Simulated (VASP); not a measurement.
All values below come from PBE GGA, VASP's PBE PAW potentials (set 64) (plane waves; VASP 6.6.1).

VASP input:

**POSCAR**
```
SnTe
1
    0.0000000000     3.1708795459     3.1708795459
    3.1708795459     0.0000000000     3.1708795459
    3.1708795459     3.1708795459     0.0000000000
Sn Te
1 1
Direct
  0.0000000000   0.0000000000   0.0000000000
  0.5000000000   0.5000000000   0.5000000000
```

### INCAR
```
# general
SYSTEM =SnTe
PREC   =Accurate
ENCUT  =520   # plane-wave cut-off (eV)
LREAL  =F
LASPH  =T

# electronic loop
EDIFF  =1E-6   # SCF stop (eV)
NELM   =100
ALGO   =Normal   # blocked Davidson
LMAXMIX=4

# smearing
ISMEAR =0   # Gaussian
SIGMA  =0.05

# functional
GGA    =PE   # PBE

# output
LWAVE  =T
LCHARG =F
```

**KPOINTS**
```
Regular mesh
0
G
  6 6 6
```

POTCAR, in this order: Sn_d Te (PBE.64 set). Program: vasp_std.

Unless said otherwise, spin-orbit coupling is left out, though it shifts the bands of the heavy elements here.

Q: Predict the energy per atom (σ→0), pressure, band gap (on the k-mesh).

A: 
| Item | Result |
|---|---|
| energy per atom (σ→0) | -3.778 eV/atom |
| band gap (on the k-mesh) | 0.04 eV |
| pressure | 1.29 GPa |

**OSZICAR**
```
...
DAV:   6    -0.755452190778E+01    0.57810E-01   -0.14304E-01   562   0.294E+00    0.306E+00
DAV:   7    -0.755559432528E+01   -0.10724E-02   -0.55844E-02   546   0.137E+00    0.834E-01
DAV:   8    -0.755572456027E+01   -0.13023E-03   -0.73722E-03   526   0.807E-01    0.191E-01
DAV:   9    -0.755588187414E+01   -0.15731E-03   -0.53023E-04   550   0.244E-01    0.273E-02
DAV:  10    -0.755588066252E+01    0.12116E-05   -0.61207E-05   510   0.752E-02    0.206E-02
DAV:  11    -0.755588660668E+01   -0.59442E-05   -0.38492E-05   468   0.550E-02    0.273E-02
DAV:  12    -0.755588639890E+01    0.20778E-06   -0.29023E-06   518   0.129E-02
   1 F= -.75558864E+01 E0= -.75554426E+01  d E =-.887675E-03
```

The compound is SnTe in the rock salt structure, which distorts at low temperature. The cell was held fixed at a volume somewhat below PBE's own equilibrium, hence the positive pressure.
